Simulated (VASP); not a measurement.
# Driving VASP from ASE on MgB2

Do ASE scripts that read MgB2 from different structure formats give one answer, and do several routes find one equilibrium volume? All runs use PBE. Left out of this account: 1 further run (fields: a reference on another mesh). The start is a cell from a database of measured crystal structures.

Program: VASP 6.6.1. Level of theory: PBE; plane waves and PAW (Mg, B). Results are calculated unless marked as measured.

**1. The starting structure**

Symmetry: P6/mmm, No. 191, hexagonal system. The conventional cell has a = 3.085 Å, b = 3.085 Å, c = 3.523 Å, α = 90.00°, β = 90.00°, γ = 120.00°. Mg has 12 B at 2.51 Å nearest. B has 3 B at 1.78 Å and 6 Mg at 2.51 Å nearest. Farther neighbours are not listed.

As a file:

```xyz
3
Lattice="3.0850 0.0000 0.0000 -1.5425 2.6717 0.0000 0.0000 0.0000 3.5230" Properties=species:S:1:pos:R:3 pbc="T T T"
Mg    0.0000    0.0000    0.0000
B     0.0000    1.7811    1.7615
B     1.5425    0.8906    1.7615
```

**2. Self-consistent run (PBE, through ASE)**

A single point through ASE, with the structure read from an extended xyz file.

Input file run.py:

```python
import numpy as np
from ase.calculators.vasp import Vasp
from ase.io import read
from ase.dft.bandgap import bandgap

atoms = read('MgB2.xyz')

calc = Vasp(
    xc='pbe',
    pp='PBE',
    prec='Accurate',
    encut=420,
    ediff=1e-06,
    nelm=100,
    ismear=-1,
    sigma=0.05,
    lreal=False,
    algo='Normal',
    nbands=10,
    lorbit=11,
    lwave=False,
    lcharg=False,
    kpar=4,
    isif=2,
    pp_version='64',
    setups={'Mg': '', 'B': ''},
    kpts=(11, 11, 9),
    gamma=True,
    txt='vasp.out',
)
atoms.calc = calc

print("energy (eV):", round(atoms.get_potential_energy(), 6))
print("Fermi level (eV):", round(calc.get_fermi_level(), 4))
print("forces (eV/A):")
print(np.round(atoms.get_forces(), 4))
print("stress (GPa, Voigt, tension positive):", np.round(atoms.get_stress() * 160.21766, 3))
gap, p1, p2 = bandgap(calc, direct=False)
print("gap on the mesh (eV):", round(gap, 4))
```

Input file MgB2.xyz:

```xyz
3
Lattice="3.0850000000 0.0000000000 0.0000000000 -1.5425000000 2.6716883707 0.0000000000 0.0000000000 0.0000000000 3.5230000000" Properties=species:S:1:pos:R:3 pbc="T T T"
Mg     0.0000000000      0.0000000000      0.0000000000
B     -0.0000000002      1.7811255806      1.7615000000
B      1.5425000002      0.8905627901      1.7615000000
```

PAW data sets: Mg and B (PBE family, release 64).

Launch:

```
$ export ASE_VASP_COMMAND="mpirun -np 4 vasp_std"
$ python run.py
```

Log:

```text
energy (eV): -15.318888
Fermi level (eV): 5.1594
forces (eV/A):
[[ 0.  0.  0.]
 [-0.  0.  0.]
 [ 0.  0.  0.]]
stress (GPa, Voigt, tension positive): [ 2.081  2.081 -0.245  0.     0.     0.   ]
gap on the mesh (eV): 0.0
```

Elapsed: 3.2 s, on 4 MPI ranks of Intel Xeon 6975P-C (Granite Rapids), shared host; peak memory 0.54 GiB; 8.4 s of CPU time.

The logs omit lines about the potential files and the build; timing stands in the text.

ASE turned this into the INCAR:

```
ENCUT = 420.000000
SIGMA = 0.050000
EDIFF = 1.00e-06
ALGO = Normal
GGA = PE
PREC = Accurate
ISIF = 2
ISMEAR = -1
KPAR = 4
LORBIT = 11
NBANDS = 10
NELM = 100
LCHARG = .FALSE.
LWAVE = .FALSE.
LREAL = .FALSE.
```

The KPOINTS that ASE wrote:

```
KPOINTS created by Atomic Simulation Environment
0
Gamma
11 11 9
0 0 0
```

vasp.out:

```text
[banner, memory and clock lines left out]
running    4 mpi-ranks, on    1 nodes
 distrk:  each k-point on    1 cores,    4 groups
 distr:  one band on    1 cores,    1 groups

 POSCAR found type information on POSCAR MgB
 POSCAR found :  2 types and       3 ions
 LDA part: xc-table for (Slater+PW92), standard interpolation
 POSCAR, INCAR and KPOINTS ok, starting setup
 FFT: planning ... GRIDC
 FFT: planning ... GRID_SOFT
 FFT: planning ... GRID
 WAVECAR not read
 entering main loop
       N       E                     dE             d eps       ncg     rms          rms(c)
DAV:   1     0.296834429432E+00    0.29683E+00   -0.33808E+03  1728   0.559E+02
DAV:   2    -0.166177207528E+02   -0.16915E+02   -0.15906E+02  2290   0.938E+01
DAV:   3    -0.169954798364E+02   -0.37776E+00   -0.37637E+00  2088   0.124E+01
DAV:   4    -0.169964926554E+02   -0.10128E-02   -0.10127E-02  2030   0.646E-01
DAV:   5    -0.169964951333E+02   -0.24779E-05   -0.24774E-05  1980   0.322E-02    0.522E+00
DAV:   6    -0.155696239749E+02    0.14269E+01   -0.19306E+00  1788   0.675E+00    0.249E+00
DAV:   7    -0.153296820253E+02    0.23994E+00   -0.10425E+00  1862   0.492E+00    0.777E-01
DAV:   8    -0.153349890186E+02   -0.53070E-02   -0.14528E-01  1752   0.206E+00    0.474E-01
DAV:   9    -0.153221269481E+02    0.12862E-01   -0.32456E-02  1748   0.866E-01    0.666E-02
DAV:  10    -0.153220664306E+02    0.60517E-04   -0.14846E-03  2068   0.234E-01    0.263E-02
DAV:  11    -0.153220623382E+02    0.40924E-05   -0.11578E-04  1838   0.614E-02    0.845E-03
DAV:  12    -0.153220574952E+02    0.48430E-05   -0.20568E-05  1796   0.222E-02    0.159E-03
DAV:  13    -0.153220574937E+02    0.14797E-08   -0.28027E-07  1100   0.409E-03
   1 F= -.15322057E+02 E0= -.15318888E+02  d E =-.633835E-02
```

OUTCAR, selected parts (step 2):

```text
ion  position               nearest neighbor table
   1  0.000  0.000  0.000-   2 2.51   3 2.51   2 2.51   3 2.51   3 2.51   3 2.51   2 2.51   2 2.51
                             3 2.51   3 2.51   2 2.51   2 2.51
   2  0.333  0.667  0.500-   3 1.78   3 1.78   3 1.78   1 2.51   1 2.51   1 2.51   1 2.51   1 2.51
                             1 2.51
   3  0.667  0.333  0.500-   2 1.78   2 1.78   2 1.78   1 2.51   1 2.51   1 2.51   1 2.51   1 2.51
                             1 2.51

  LATTYP: Found a hexagonal cell.
 ALAT       =     3.0850000000
 C/A-ratio  =     1.1419773096

 Subroutine GETGRP returns: Found 24 space group operations
 (whereof 24 operations were pure point group operations)

The static configuration has the point symmetry D_6h.

 Found     80 irreducible k-points:

   k-points           NKPTS =     80   k-points in BZ     NKDIM =     80   number of bands    NBANDS=     10

   dimension x,y,z NGX =    24 NGY =   24 NGZ =   24
   dimension x,y,z NGXF=    48 NGYF=   48 NGZF=   48

   ENCUT  =  420.0 eV  30.87 Ry    5.56 a.u.   5.16  5.16  5.89*2*pi/ulx,y,z

   NELECT =       8.0000    total number of electrons

 k-points in reciprocal lattice and weights: KPOINTS created by Atomic Simulation Env
   0.00000000  0.00000000  0.00000000       0.001
   0.09090909  0.00000000  0.00000000       0.006
   0.18181818  0.00000000  0.00000000       0.006
   0.27272727  0.00000000  0.00000000       0.006
   0.36363636  0.00000000  0.00000000       0.006
   0.45454545  0.00000000  0.00000000       0.006
   0.09090909  0.09090909  0.00000000       0.006
   0.18181818  0.09090909  0.00000000       0.011
   0.27272727  0.09090909  0.00000000       0.011
[...]
0.27272727  0.27272727  0.44444444       0.011
   0.36363636  0.27272727  0.44444444       0.011

 average (electrostatic) potential at core
       1 -35.7756       2 -26.2376       3 -26.2376

 E-fermi :   5.1594

 k-point     1 :       0.0000    0.0000    0.0000
  band No.  band energies     occupation
      1      -7.1639      2.00000
      2       2.3184      2.00000
      3       5.6028      0.00028
      4       5.6028      0.00028
      5       6.9230      0.00000
      6      11.5463      0.00000
      7      11.5463      0.00000
    ...

 k-point     2 :       0.0909    0.0000    0.0000
  band No.  band energies     occupation
      1      -7.0206      2.00000
      2       2.4583      2.00000
      3       4.8852      1.99173
      4       5.2709      0.19422
      5       7.0520      0.00000
      6      11.4346      0.00000
      7      12.1677      0.00000
      8      13.6529      0.00000
    ...

 k-point     3 :       0.1818    0.0000    0.0000
  band No.  band energies     occupation
      1      -6.5926      2.00000
      2       2.8743      2.00000
      3       3.2634      2.00000
      4       4.5720      1.99998
      5       7.4457      0.00000
      6      10.9747      0.00000
      7      13.3443      0.00000
      8      13.7191      0.00000
      9      14.3639      0.00000
    ...

  Total       -0.3772181     -0.3772181      0.0443516      0.0000000     -0.0000000     -0.0000000
  in kB      -20.8137081    -20.8137081      2.4471824      0.0000000     -0.0000000     -0.0000000
  external PRESSURE =     -13.0600779 kB  Pullay stress =       0.0000000 kB

  energy-cutoff  :      420.00
  volume of cell :       29.04
      direct lattice vectors                 reciprocal lattice vectors
     3.085000000  0.000000000  0.000000000     0.324149109  0.187147575  0.000000000
    -1.542500000  2.671688371  0.000000000     0.000000000  0.374295150  0.000000000
     0.000000000  0.000000000  3.523000000     0.000000000  0.000000000  0.283848992

 POSITION                                       TOTAL-FORCE (eV/Angst)
 -----------------------------------------------------------------------------------
      0.00000      0.00000      0.00000         0.000000      0.000000      0.000000
     -0.00000      1.78113      1.76150        -0.000000      0.000000      0.000000
      1.54250      0.89056      1.76150         0.000000      0.000000      0.000000
 -----------------------------------------------------------------------------------
    total drift:                                0.000000     -0.000000     -0.000000

  FREE ENERGIE OF THE ION-ELECTRON SYSTEM (eV)
  ---------------------------------------------------
  free  energy   TOTEN  =       -15.3220574937 eV

  energy  without entropy=      -15.3157191409  energy(sigma->0) =      -15.31888832

 total charge
# of ion       s       p       d       tot
------------------------------------------
    1        0.159   0.176   0.057   0.391
    2        0.687   1.226   0.000   1.913
    3        0.687   1.226   0.000   1.913
--------------------------------------------------
tot          1.533   2.628   0.057   4.218

[... 3 further parts left out ...]
```

This step gave:

```
SCF cycles              : 13
electrons               : 8
bands                   : 10
irreducible k-points    : 80
symmetry operations     : 24
free energy (TOTEN)     : -15.32 eV
energy at zero smearing : -15.32 eV
Fermi energy            : 5.159 eV
pressure                : -1.306 GPa
metallic                : yes
```

The pressure is -1.31 GPa and the largest force 0.000 eV/Å, so the cell is not at a minimum at these settings.

**3. Self-consistent run (PBE, through ASE), try 2**

The single point through ASE, with the structure read from a CIF with its space group. The mesh changes to 8×8×6, so this is no clean test of the format.

run.py: that of step 2 with these lines changed.

```diff
@@ -5,3 +5,3 @@
 
-atoms = read('MgB2.xyz')
+atoms = read('MgB2.cif')
 
@@ -26,3 +26,3 @@
     setups={'Mg': '', 'B': ''},
-    kpts=(11, 11, 9),
+    kpts=(8, 8, 6),
     gamma=True,
```

Input file MgB2.cif:

```cif
data_MgB2
_cell_length_a 3.08500000
_cell_length_b 3.08500000
_cell_length_c 3.52300000
_cell_angle_alpha 90.00000000
_cell_angle_beta 90.00000000
_cell_angle_gamma 120.00000000
_space_group_name_H-M_alt 'P6/mmm'
_space_group_name_Hall '-P 6 2'
_space_group_IT_number 191
loop_
_space_group_symop_operation_xyz
'x,y,z'
'-x,-y,-z'
'x-y,x,z'
'-x+y,-x,-z'
'-y,x-y,z'
'y,-x+y,-z'
'-x,-y,z'
'x,y,-z'
'-x+y,-x,z'
'x-y,x,-z'
'y,-x+y,z'
'-y,x-y,-z'
'-y,-x,-z'
'y,x,z'
'-x,-x+y,-z'
'x,x-y,z'
'-x+y,y,-z'
'x-y,-y,z'
'y,x,-z'
'-y,-x,z'
'x,x-y,-z'
'-x,-x+y,z'
'x-y,-y,-z'
'-x+y,y,z'
loop_
_atom_site_label
_atom_site_type_symbol
_atom_site_symmetry_multiplicity
_atom_site_Wyckoff_symbol
_atom_site_fract_x
_atom_site_fract_y
_atom_site_fract_z
_atom_site_occupancy
Mg1 Mg 1 a 0.0000000000 0.0000000000 0.0000000000 1
B1 B 2 d 0.3333333333 0.6666666667 0.5000000000 1
```

Log:

```text
energy (eV): -15.309226
Fermi level (eV): 5.2617
forces (eV/A):
[[ 0.  0.  0.]
 [ 0.  0. -0.]
 [-0.  0.  0.]]
stress (GPa, Voigt, tension positive): [ 0.827  0.827  1.605  0.    -0.     0.   ]
gap on the mesh (eV): 0.0
```

Wall time 2.4 s (4 MPI ranks); peak memory 0.5 GiB; 5.3 s of CPU time.

ASE turned this into the INCAR:

```
ENCUT = 420.000000
SIGMA = 0.050000
EDIFF = 1.00e-06
ALGO = Normal
GGA = PE
PREC = Accurate
ISIF = 2
ISMEAR = -1
KPAR = 4
LORBIT = 11
NBANDS = 10
NELM = 100
LCHARG = .FALSE.
LWAVE = .FALSE.
LREAL = .FALSE.
```

ASE turned this into the KPOINTS:

```
KPOINTS created by Atomic Simulation Environment
0
Gamma
8 8 6
0 0 0
```

vasp.out:

```text
[... set-up lines as in an earlier step ...]
 entering main loop
       N       E                     dE             d eps       ncg     rms          rms(c)
DAV:   1    -0.689866524589E+00   -0.68987E+00   -0.34624E+03   880   0.561E+02
DAV:   2    -0.166388942958E+02   -0.15949E+02   -0.15281E+02  1048   0.950E+01
DAV:   3    -0.169900114884E+02   -0.35112E+00   -0.34932E+00  1054   0.120E+01
DAV:   4    -0.169907718930E+02   -0.76040E-03   -0.76033E-03   996   0.590E-01
DAV:   5    -0.169907746730E+02   -0.27800E-05   -0.27800E-05  1034   0.339E-02    0.522E+00
DAV:   6    -0.155742208592E+02    0.14166E+01   -0.19369E+00   886   0.673E+00    0.249E+00
DAV:   7    -0.153190602821E+02    0.25516E+00   -0.10187E+00   892   0.486E+00    0.755E-01
DAV:   8    -0.153231430211E+02   -0.40827E-02   -0.94700E-02   870   0.174E+00    0.425E-01
DAV:   9    -0.153143316025E+02    0.88114E-02   -0.21514E-02   880   0.707E-01    0.595E-02
DAV:  10    -0.153143105784E+02    0.21024E-04   -0.77262E-04  1004   0.176E-01    0.225E-02
DAV:  11    -0.153143108485E+02   -0.27013E-06   -0.40638E-05   912   0.392E-02    0.678E-03
DAV:  12    -0.153143082515E+02    0.25970E-05   -0.11364E-05   896   0.164E-02    0.172E-03
DAV:  13    -0.153143081927E+02    0.58762E-07   -0.28890E-07   540   0.354E-03
   1 F= -.15314308E+02 E0= -.15309226E+02  d E =-.101637E-01
```

OUTCAR, selected parts (step 3):

```text
The static configuration has the point symmetry D_6h.

 Found     40 irreducible k-points:

   k-points           NKPTS =     40   k-points in BZ     NKDIM =     40   number of bands    NBANDS=     10

   NELECT =       8.0000    total number of electrons

 E-fermi :   5.2617

 k-point     1 :       0.0000    0.0000    0.0000
  band No.  band energies     occupation
      1      -7.1528      2.00000
      2       2.3243      2.00000
      3       5.6243      0.00142
      4       5.6243      0.00142
      5       6.9173      0.00000
      6      11.5621      0.00000
      7      11.5621      0.00000
    ...

 k-point     2 :       0.1250    0.0000    0.0000
  band No.  band energies     occupation
      1      -6.8820      2.00000
      2       2.5883      2.00000
      3       4.3578      2.00000
      4       5.0475      1.97281
      5       7.1641      0.00000
      6      11.3067      0.00000
      7      12.6841      0.00000
      8      13.9302      0.00000
      9      14.2562      0.00000
    ...

  Total       -0.1498364     -0.1498364     -0.2909639      0.0000000      0.0000000      0.0000000
  in kB       -8.2675043     -8.2675043    -16.0544736      0.0000000      0.0000000      0.0000000
  external PRESSURE =     -10.8631608 kB  Pullay stress =       0.0000000 kB

 POSITION                                       TOTAL-FORCE (eV/Angst)
 -----------------------------------------------------------------------------------
      0.00000      0.00000      0.00000         0.000000      0.000000      0.000000
     -0.00000      1.78113      1.76150         0.000000      0.000000     -0.000000
      1.54250      0.89056      1.76150        -0.000000      0.000000      0.000000
 -----------------------------------------------------------------------------------
    total drift:                                0.000000     -0.000000      0.000000

  FREE ENERGIE OF THE ION-ELECTRON SYSTEM (eV)
  ---------------------------------------------------
  free  energy   TOTEN  =       -15.3143081927 eV

  energy  without entropy=      -15.3041444660  energy(sigma->0) =      -15.30922633

 total charge
# of ion       s       p       d       tot
------------------------------------------
    1        0.158   0.176   0.056   0.390
    2        0.688   1.228   0.000   1.915
    3        0.688   1.228   0.000   1.915
--------------------------------------------------
tot          1.533   2.632   0.056   4.221

[... 6 parts as in an earlier step ...]

[... 6 further parts left out ...]
```

The k-mesh is coarse for a metal.

This step gave:

- irreducible k-points: 40
- free energy (TOTEN): -15.31 eV
- energy at zero smearing: -15.31 eV
- Fermi energy: 5.262 eV
- pressure: -1.086 GPa

The energy lies +3.22 meV an atom from the first script, on another mesh.

(Continued in part 2 of 3.)

[Lines on the potential files, build, host, timing and source positions are cut from VASP's logs without a mark.]

[Logs are printed without paths, hosts, clocks, repeated set-up lines and the standing remarks that a program may print on its own settings, such as how far it seeks lower states.]

[Hosts, paths, dates, database ids (printed as entryN), source tags and the programs' standing remarks are cut or masked in the printed files.]

[A measured line is paired with the nearest computed mode of its activity, which favours agreement.]

[In band tables of VASP the shares of atoms and orbitals are scaled to a sum of 1 inside the atoms' spheres.]
